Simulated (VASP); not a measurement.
All values below come from PBEsol GGA with spin-orbit coupling, VASP's PBE PAW potentials (set 64) (plane waves; VASP 6.6.1).

VASP input:

INCAR:
```
! general
SYSTEM    =NaBr
PREC      =Accurate
ENCUT     =400
LREAL     =.False.
LASPH     =.True.

! electronic loop
EDIFF     =1E-6
NELM      =100
ALGO      =Normal
LMAXMIX   =4

! smearing
ISMEAR    =0
SIGMA     =0.05

! functional
GGA       =PS
GGA_COMPAT=.False.

! spin
MAGMOM    =0 0 0 0 0 0
LSORBIT   =.True.

! output
LWAVE     =.False.
LCHARG    =.False.
```

**KPOINTS_OPT**
```
k-points along high-symmetry lines
8
Line-mode
Reciprocal
  0.000000   0.000000   0.000000 ! GAMMA
  0.500000   0.000000   0.500000 ! X

  0.500000   0.000000   0.500000 ! X
  0.625000   0.250000   0.625000 ! U

  0.375000   0.375000   0.750000 ! K
  0.000000   0.000000   0.000000 ! GAMMA

  0.000000   0.000000   0.000000 ! GAMMA
  0.500000   0.500000   0.500000 ! L

  0.500000   0.500000   0.500000 ! L
  0.500000   0.250000   0.750000 ! W

  0.500000   0.250000   0.750000 ! W
  0.500000   0.000000   0.500000 ! X
```

### KPOINTS
```
kpoints
0
Gamma
7 7 7
0 0 0
```

File POSCAR:
```
NaBr
1
    0.0000000000     2.9600942629     2.9600942629
    2.9600942629     0.0000000000     2.9600942629
    2.9600942629     2.9600942629     0.0000000000
Na Br
1 1
Direct
  0.0000000000   0.0000000000   0.0000000000
  0.5000000000   0.5000000000   0.5000000000
```

POTCAR, in this order: Na_pv Br (PBE.64 set). Program: vasp_ncl.

What does the run give for the energy per atom (σ→0), band gap (over mesh and band path)?

| Property | Result |
|---|---|
| energy per atom (σ→0) | -3.200 eV/atom |
| band gap (over mesh and band path) | 3.90 eV |

File OSZICAR:
```
...
DAV:  10    -0.639910206272E+01    0.71154E-05   -0.29559E-05  1054   0.487E-02    0.603E-02
DAV:  11    -0.639911926394E+01   -0.17201E-04   -0.57832E-05   946   0.706E-02    0.124E-02
DAV:  12    -0.639911707390E+01    0.21900E-05   -0.54452E-06   958   0.216E-02    0.518E-03
DAV:  13    -0.639911702123E+01    0.52676E-07   -0.56271E-07   770   0.557E-03
   1 F= -.63991170E+01 E0= -.63991170E+01  d E =-.444009E-14  mag=    -0.0000    -0.0000     0.0000
       N       E                     dE             ncg
       N       E                     dE             ncg
       N       E                     dE             ncg
```

The compound is NaBr in the rock salt structure. It was relaxed first.
